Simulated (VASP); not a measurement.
Computed with LDA (Ceperley-Alder, Perdew-Zunger), VASP's LDA PAW potentials (set 64) (plane waves; VASP).

The input files of a VASP run:

POSCAR:
```
CaF2
1.0
  0.0000000000   2.5442129830   2.5442129830
  2.5442129830   0.0000000000   2.5442129830
  2.5442129830   2.5442129830   0.0000000000
Ca F
1 2
Direct
  0.0000000000   0.0000000000   0.0000000000
  0.2500000000   0.2500000000   0.2500000000
  0.7500000000   0.7500000000   0.7500000000
```

INCAR:
```
ALGO=Normal
EDIFF=1E-6
EDIFFG=-0.02
ENCUT=620
IBRION=2
ISIF=3
ISMEAR=0
LASPH=.TRUE.
LCHARG=.FALSE.
LREAL=.FALSE.
LWAVE=.FALSE.
NELM=100
NSW=40
PREC=Accurate
PSTRESS=300
SIGMA=0.05
SYSTEM=CaF2
```

File KPOINTS:
```
Automatic mesh
0
Gamma
8 8 8
0 0 0
```

POTCAR, in this order: Ca_sv F (LDA.64 set). Program: vasp_std.

Energy and stress use the plane-wave basis of the starting cell.

Q: Predict the energy per atom (σ→0), volume per atom, band gap (on the k-mesh).

A: 
| Property | Result |
|---|---|
| energy per atom (σ→0) | -594.4 kJ/mol of atoms |
| band gap (on the k-mesh) | 8.50 eV |
| volume per atom | 10.46 Å^3/atom |

**OSZICAR**
```
...
DAV:   4    -0.184810536761E+02    0.53968E-02   -0.70758E-02  1432   0.210E+00    0.262E-01
DAV:   5    -0.184811255092E+02   -0.71833E-04   -0.91400E-04  1080   0.312E-01    0.267E-01
DAV:   6    -0.184818811704E+02   -0.75566E-03   -0.57367E-04  1288   0.322E-01    0.182E-01
DAV:   7    -0.184829084095E+02   -0.10272E-02   -0.13321E-03  1488   0.337E-01    0.832E-02
DAV:   8    -0.184829381038E+02   -0.29694E-04   -0.28091E-05  1000   0.579E-02    0.478E-02
DAV:   9    -0.184829493397E+02   -0.11236E-04   -0.74002E-06  1224   0.265E-02    0.275E-02
DAV:  10    -0.184829485410E+02    0.79867E-06   -0.85655E-06  1408   0.350E-02
   3 F= -.12605574E+02 E0= -.12605574E+02  d E =-.509714E-01
```

The compound is CaF2 in the fluorite structure. This run relaxes it under an external pressure of 30 GPa, where fluorite is no longer the stable phase: CaF2 goes over to the denser cotunnite structure at lower pressure. Symmetry was kept, so distortions that lower it aren't found.
